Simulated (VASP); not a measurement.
Consider the following.

```
O2Si
1.0
    4.23304     0.00000     0.00000
    0.00000     4.23304     0.00000
    0.00000     0.00000     2.69333
Si O
2 4
Direct
  0.00000   0.00000   0.00000
  0.50000   0.50000   0.50000
  0.30681   0.30681   0.00000
  0.80681   0.19319   0.50000
  0.19319   0.80681   0.50000
  0.69319   0.69319   0.00000
```

These are PBE GGA, VASP's PBE PAW potentials (set 64) (plane waves; VASP) values and carry that method's errors. Settings: 600 eV cut-off, 8×8×12 Γ-centred mesh, Gaussian smearing of 0.050 eV, potentials Si O.

Each row applies one change to this cell, which was relaxed at other settings and keeps the small stress of the first row; at a fixed cut-off the stress holds a Pulay part, so it need not integrate to ΔE exactly. Stress is in GPa, positive when the cell is compressed; gaps are those on the k-mesh, and 0.00 means metallic.

```
change                                                   ΔE (meV/atom)    σxx    σyy     σzz  largest shear component, with its sign (GPa)  largest force (eV/Å)  gap (eV)
-------------------------------------------------------  -------------  -----  -----  ------  --------------------------------------------  --------------------  --------
none                                                               0.0  -0.32  -0.32   -0.35                                          0.00                 0.001      5.02
uniaxial strain of +0.5 % along z                                  0.4  -1.19  -1.19   -3.74                                          0.00                 0.002      4.91
uniaxial strain of -0.5 % along z                                  0.5   0.57   0.57    3.17                                          0.00                 0.002      5.12
uniaxial strain of +1.0 % along z with the ions relaxed            1.5  -2.07  -2.07   -7.01                                          0.00                 0.003      4.81
uniaxial strain of -1.0 % along z                                  1.9   1.48   1.48    6.82                                          0.00                 0.005      5.23
uniaxial strain of +1.5 % along z with the ions relaxed            3.5  -2.92  -2.92  -10.15                                          0.00                 0.005      4.70
uniaxial strain of -1.5 % along z with the ions relaxed            4.3   2.37   2.37   10.59                                          0.00                 0.001      5.34
uniaxial strain of +2.0 % along z with the ions relaxed            ___    ___    ___     ___                                           ___                   ___       ___
uniaxial strain of -2.0 % along z with the ions relaxed            7.6   3.30   3.30   14.49                                          0.00                 0.001      5.44
uniaxial strain of +2.5 % along z with the ions relaxed            9.8  -4.55  -4.55  -16.10                                          0.00                 0.000      4.49
uniaxial strain of -2.5 % along z with the ions relaxed           11.9   4.24   4.24   18.54                                          0.00                 0.000      5.55
uniaxial strain of +3.0 % along z with the ions relaxed           14.1  -5.35  -5.35  -18.90                                          0.00                 0.000      4.39
uniaxial strain of -3.0 % along z with the ions relaxed            ___    ___    ___     ___                                           ___                   ___       ___
```

**Question.** Fill in the missing entries.

**Answer.** 
- uniaxial strain of +2.0 % along z with the ions relaxed, ΔE (meV/atom): 6.3
- uniaxial strain of +2.0 % along z with the ions relaxed, σxx: -3.73
- uniaxial strain of +2.0 % along z with the ions relaxed, σyy: -3.73
- uniaxial strain of +2.0 % along z with the ions relaxed, σzz: -13.18
- uniaxial strain of +2.0 % along z with the ions relaxed, largest shear component, with its sign (GPa): 0.00
- uniaxial strain of +2.0 % along z with the ions relaxed, largest force (eV/Å): 0.001
- uniaxial strain of +2.0 % along z with the ions relaxed, gap (eV): 4.60
- uniaxial strain of -3.0 % along z with the ions relaxed, ΔE (meV/atom): 17.3
- uniaxial strain of -3.0 % along z with the ions relaxed, σxx: 5.19
- uniaxial strain of -3.0 % along z with the ions relaxed, σyy: 5.19
- uniaxial strain of -3.0 % along z with the ions relaxed, σzz: 22.72
- uniaxial strain of -3.0 % along z with the ions relaxed, largest shear component, with its sign (GPa): 0.00
- uniaxial strain of -3.0 % along z with the ions relaxed, largest force (eV/Å): 0.000
- uniaxial strain of -3.0 % along z with the ions relaxed, gap (eV): 5.65

Failed runs are left out, and for metals the shear rows, which the mesh's noise covers.

The compound is SiO2 in the rutile structure, stishovite, a high-pressure form.
